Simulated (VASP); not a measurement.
VASP ran on this input.

**KPOINTS**
```
Automatic mesh
0
Gamma
2 2 2
0 0 0
```

### INCAR
```
SYSTEM = FeAl
PREC = Accurate
ENCUT = 400
EDIFF = 1E-6
NELM = 25
ALGO = VeryFast
LREAL = .FALSE.
LASPH = .TRUE.
ISMEAR = 1
SIGMA = 0.1
GGA = PE
LMAXMIX = 4
LWAVE = .FALSE.
LCHARG = .FALSE.
ISIF = 2
HFSCREEN = 0.2
AEXX = 0.25
LHFCALC = .TRUE.
PRECFOCK = Fast
ISYM = 3
```

POSCAR:
```
FeAl
1
    2.9100000000     0.0000000000     0.0000000000
    0.0000000000     2.9100000000     0.0000000000
    0.0000000000     0.0000000000     2.9100000000
Al Fe
1 1
Direct
  0.5000000000   0.5000000000   0.5000000000
  0.0000000000   0.0000000000   0.0000000000
```

POTCAR, in this order: Al Fe (PBE.64 set). Program: vasp_std.

What VASP printed:

**standard output**
```
 POSCAR found type information on POSCAR AlFe
 POSCAR found :  2 types and       2 ions
 Reading from existing POTCAR
 Reading from existing POTCAR
 LDA part: xc-table for (Slater+PW92), standard interpolation
 POSCAR, INCAR and KPOINTS ok, starting setup
 WAVECAR not read
 entering main loop
       N       E                     dE             d eps       ncg     rms          rms(c)
RMM:   1    -0.396486487057E+03   -0.39649E+03   -0.27043E+03    36   0.825E+02
RMM:   2    -0.449839761009E+03   -0.53353E+02   -0.52667E+02    36   0.219E+02
RMM:   3    -0.455297325793E+03   -0.54576E+01   -0.63443E+01    36   0.111E+02
RMM:   4    -0.456461988481E+03   -0.11647E+01   -0.12934E+01    36   0.473E+01
RMM:   5    -0.456190371810E+03    0.27162E+00   -0.69107E+00    36   0.344E+01
RMM:   6    -0.456227235117E+03   -0.36863E-01   -0.41475E+00    36   0.279E+01
RMM:   7    -0.456344275186E+03   -0.11704E+00   -0.37003E+00    36   0.219E+01
RMM:   8    -0.456323980424E+03    0.20295E-01   -0.39117E+00    36   0.286E+01
RMM:   9    -0.456227258250E+03    0.96722E-01   -0.18894E+00   114   0.177E+01
RMM:  10    -0.456342225939E+03   -0.11497E+00   -0.11600E+00   121   0.909E+00
RMM:  11    -0.456360317892E+03   -0.18092E-01   -0.12329E+00   125   0.830E+00
RMM:  12    -0.456387915504E+03   -0.27598E-01   -0.12489E+00   130   0.696E+00    0.117E+01
RMM:  13     0.204078150163E+02    0.47680E+03   -0.19912E+01   132   0.703E+01    0.167E+01
RMM:  14     0.174917399649E+02   -0.29161E+01   -0.44651E+01   134   0.992E+01    0.240E+01
RMM:  15     0.868527465106E+01   -0.88065E+01   -0.11331E+02   144   0.155E+02    0.330E+01
RMM:  16     0.328992355395E+01   -0.53954E+01   -0.13082E+02   144   0.255E+02    0.768E+01
RMM:  17     0.118453536744E+02    0.85554E+01   -0.14129E+02   143   0.197E+02    0.395E+01
RMM:  18     0.182365402265E+02    0.63912E+01   -0.11689E+02   144   0.198E+02    0.329E+01
RMM:  19     0.212046223542E+02    0.29681E+01   -0.92593E+01   144   0.178E+02    0.374E+01
RMM:  20     0.195223018719E+02   -0.16823E+01   -0.61524E+01   144   0.161E+02    0.190E+01
RMM:  21     0.304272897123E+02    0.10905E+02   -0.56983E+01   144   0.124E+02    0.244E+01
RMM:  22     0.281194205090E+02   -0.23079E+01   -0.57154E+00   122   0.264E+01    0.135E+01
RMM:  23     0.295447991084E+02    0.14254E+01   -0.30532E+00   112   0.264E+01    0.913E+00
RMM:  24     0.290969388632E+02   -0.44786E+00   -0.10798E+00   110   0.103E+01    0.519E+00
RMM:  25     0.292659795593E+02    0.16904E+00   -0.10678E+00   106   0.853E+00

 -----------------------------------------------------------------------------
|                                                                             |
|           W    W    AA    RRRRR   N    N  II  N    N   GGGG   !!!           |
|           W    W   A  A   R    R  NN   N  II  NN   N  G    G  !!!           |
|           W    W  A    A  R    R  N N  N  II  N N  N  G       !!!           |
|           W WW W  AAAAAA  RRRRR   N  N N  II  N  N N  G  GGG   !            |
|           WW  WW  A    A  R   R   N   NN  II  N   NN  G    G                |
|           W    W  A    A  R    R  N    N  II  N    N   GGGG   !!!           |
|                                                                             |
|     The electronic self-consistency was not achieved in the given           |
|     number of steps (NELM). The forces and other quantities evaluated       |
|     might not be reliable so examine the results carefully. If you find     |
|     spurious results, we suggest increasing NELM, if you were close to      |
|     convergence or switching to a different ALGO or adjusting the           |
|     density mixing parameters otherwise.                                    |
|                                                                             |
 -----------------------------------------------------------------------------

   1 F= 0.29265980E+02 E0= 0.29269086E+02  d E =-.932013E-02
```

OUTCAR:
```
------------------------ aborting loop EDIFF was not reached (unconverged)  ----------------------------
  FORCE on cell =-STRESS in cart. coord.  units (eV):
  Direction    XX          YY          ZZ          XY          YZ          ZX
  --------------------------------------------------------------------------------------
  Total      -30.1623246    -30.1623246    -30.1623246     -0.0000000     -0.0000000      0.0000000
  in kB    -1961.0850327  -1961.0850327  -1961.0850327     -0.0000000     -0.0000000      0.0000000
  external PRESSURE =   -1961.0850327 kB  Pullay stress =       0.0000000 kB
  volume of cell :       24.64
      direct lattice vectors                 reciprocal lattice vectors
     2.910000000  0.000000000  0.000000000     0.343642612  0.000000000  0.000000000
     0.000000000  2.910000000  0.000000000     0.000000000  0.343642612  0.000000000
     0.000000000  0.000000000  2.910000000     0.000000000  0.000000000  0.343642612
 POSITION                                       TOTAL-FORCE (eV/Angst)
 -----------------------------------------------------------------------------------
      1.45500      1.45500      1.45500         0.000000      0.000000      0.000000
      0.00000      0.00000      0.00000         0.000000      0.000000      0.000000
 -----------------------------------------------------------------------------------
    total drift:                                0.000512     -0.003661     -0.004663
  FREE ENERGIE OF THE ION-ELECTRON SYSTEM (eV)
  ---------------------------------------------------
  free  energy   TOTEN  =        29.2659795593 eV

  energy  without entropy=       29.2752996872  energy(sigma->0) =       29.26908627

  exchange ACFDT corr.  =        -0.08546892  see jH, gK, PRB 81, 115126
```
(Selected blocks of OUTCAR.)

Problem. From input and log, find the fault in this run and mend it.

Solution. The cause: a hybrid functional was run with ALGO = VeryFast. The run did not converge; its last values are not results. Against the sound run, the energy per atom (σ→0) goes up by 22.532 eV/atom; the pressure drops by 182.61 GPa. To mend it, set ALGO = Normal.

The mended run (HSE06 screened hybrid, plane waves, VASP's PBE PAW potentials (set 64)) converges, and its OSZICAR ends with
```
   1 F= -.15798063E+02 E0= -.15794953E+02  d E =-.933141E-02
```

The compound is FeAl in the CsCl type structure. The cell was not relaxed at this level. The run is not spin-polarised, so no magnetic state was tried. The electron count is odd and the run is not spin-polarised, which forces a metal.
